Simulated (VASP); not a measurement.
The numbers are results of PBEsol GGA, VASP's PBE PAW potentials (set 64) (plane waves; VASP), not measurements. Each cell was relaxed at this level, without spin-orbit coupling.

Task: Which of these comes out without a gap?
A) AgI, P6_3mc (186)
B) PbI2, P-3m1 (164)
C) Li2S, Fm-3m (225)
D) Lu, P6_3/mmc (194)

Result: D, Lu, P6_3/mmc (194). The others have gaps of 2.13 eV (PbI2, P-3m1 (164)), 1.23 eV (AgI, P6_3mc (186)), 3.20 eV (Li2S, Fm-3m (225)).
